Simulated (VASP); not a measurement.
Here is a VASP 6.6.1 calculation.

INCAR

```
ALGO     = Fast           # electronic algorithm
EDIFF    = 1E-6           # SCF threshold, eV
EDIFFG   = -0.05          # ionic threshold
ENCUT    = 600            # plane-wave cutoff, eV
GGA      = PE             # functional
IBRION   = 2              # ionic algorithm
ISIF     = 3              # what is computed and relaxed
ISMEAR   = 0              # smearing method
LASPH    = True           # aspherical terms in the spheres
LCHARG   = False          # write CHGCAR
LREAL    = False          # projectors in reciprocal space
LWAVE    = False          # write WAVECAR
NELM     = 100            # most SCF steps
NSW      = 100            # ionic steps
PREC     = Accurate       # precision mode
SIGMA    = 0.1            # smearing width, eV
```

File KPOINTS:

```
k-points
0
Gamma
  6 6 6
```

Contents of POSCAR:

```
Be3NF3
1.0
    3.5312962406      0.0000000000      0.0000000000
    0.0000000000      3.5312962406      0.0000000000
    0.0000000000      0.0000000000      3.5312962406
Be N F
3 1 3
Direct
    0.0000000000      0.5000000000      0.5000000000
    0.5000000000      0.0000000000      0.5000000000
    0.5000000000      0.5000000000      0.0000000000
    0.5000000000      0.5000000000      0.5000000000
    0.5000000000      0.0000000000      0.0000000000
    0.0000000000      0.5000000000      0.0000000000
    0.0000000000      0.0000000000      0.5000000000
```

Potentials or basis: VASP PAW PBE potentials, release 64 (Be, N, F).

Command:

```bash
$ cat potpaw_PBE.64/Be/POTCAR potpaw_PBE.64/N/POTCAR potpaw_PBE.64/F/POTCAR > POTCAR
$ mpirun -np 1 vasp_std > vasp.out
```

Problem. Estimate the band gap on the k mesh.

Solution. 6.53 eV, direct.

Problem. Predict the relaxed volume.

Solution. 7.10 Å³/atom.

Final structure:
```
CELL_PARAMETERS angstrom
3.67733 0.00000 0.00000
0.00000 3.67733 0.00000
0.00000 0.00000 3.67733
ATOMIC_POSITIONS crystal
Be 0.00000 0.50000 0.50000
Be 0.50000 0.00000 0.50000
Be 0.50000 0.50000 0.00000
N 0.50000 0.50000 0.50000
F 0.50000 0.00000 0.00000
F 0.00000 0.50000 0.00000
F 0.00000 0.00000 0.50000
```

 A k mesh can miss the band edges.

Cost: the PBE cell relaxation behind this (7 atoms in its input) took 44 s of wall time on one MPI rank of Intel Xeon Platinum 8488C (Sapphire Rapids). The host was shared, so the time is rough.
